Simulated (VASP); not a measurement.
Here is the system:

```
CELL_PARAMETERS angstrom
      0.00000     2.74629     2.74629
      2.74629     0.00000     2.74629
      2.74629     2.74629     0.00000
ATOMIC_POSITIONS crystal
  Cd 0.00000 0.00000 0.00000
  F  0.25000 0.25000 0.25000
  F  0.75000 0.75000 0.75000
```

These are PBE GGA, VASP's PBE PAW potentials (set 64) (plane waves; VASP) values and carry that method's errors. Run with 600 eV cut-off, 8×8×8 Γ-centred mesh, Gaussian smearing of 0.050 eV, potentials Cd F.

Each row applies one change to this cell, which was relaxed at other settings and keeps the small stress of the first row; at a fixed cut-off the stress holds a Pulay part, so it need not integrate to ΔE exactly. Stress is in GPa, positive when the cell is compressed; gaps are those on the k-mesh, and 0.00 means metallic.

```tsv
change	ΔE (meV/atom)	σxx	σyy	σzz	largest shear component, with its sign (GPa)	largest force (eV/Å)	gap (eV)
none	0.0	-0.22	-0.22	-0.22	0.00	0.000	2.87
isotropic strain of +3.0 %	27.6	-6.95	-6.95	-6.95	0.00	0.000	2.56
atom 3 (F) moved by -0.150 Å along y	[?]	[?]	[?]	[?]	[?]	[?]	[?]
isotropic strain of -2.0 %	17.1	6.39	6.39	6.39	0.00	0.000	3.08
atom 1 (Cd) moved by 0.150 Å along y	15.7	1.06	0.36	1.06	0.00	0.630	2.86
atom 3 (F) moved by 0.025 Å along z	0.4	-0.21	-0.21	-0.20	0.13	0.098	2.87
atom 2 (F) moved by 0.100 Å along y	[?]	[?]	[?]	[?]	[?]	[?]	[?]
shear strain γ_yz = +3.0 %	0.8	-0.13	-0.12	-0.12	-0.60	0.040	2.87
isotropic strain of -3.0 %	38.9	10.50	10.50	10.50	0.00	0.000	3.19
```

### Question
Complete the blanks.

### Answer

- atom 2 (F) moved by 0.100 Å along y, ΔE (meV/atom): 6.6
- atom 2 (F) moved by 0.100 Å along y, σxx: -0.02
- atom 2 (F) moved by 0.100 Å along y, σyy: 0.23
- atom 2 (F) moved by 0.100 Å along y, σzz: -0.02
- atom 2 (F) moved by 0.100 Å along y, largest shear component, with its sign (GPa): -0.53
- atom 2 (F) moved by 0.100 Å along y, largest force (eV/Å): 0.396
- atom 2 (F) moved by 0.100 Å along y, gap (eV): 2.86
- atom 3 (F) moved by -0.150 Å along y, ΔE (meV/atom): 14.9
- atom 3 (F) moved by -0.150 Å along y, σxx: 0.23
- atom 3 (F) moved by -0.150 Å along y, σyy: 0.80
- atom 3 (F) moved by -0.150 Å along y, σzz: 0.23
- atom 3 (F) moved by -0.150 Å along y, largest shear component, with its sign (GPa): -0.84
- atom 3 (F) moved by -0.150 Å along y, largest force (eV/Å): 0.601
- atom 3 (F) moved by -0.150 Å along y, gap (eV): 2.86

Failed runs are left out, and for metals the shear rows, which the mesh's noise covers.

The compound is CdF2 in the fluorite structure.
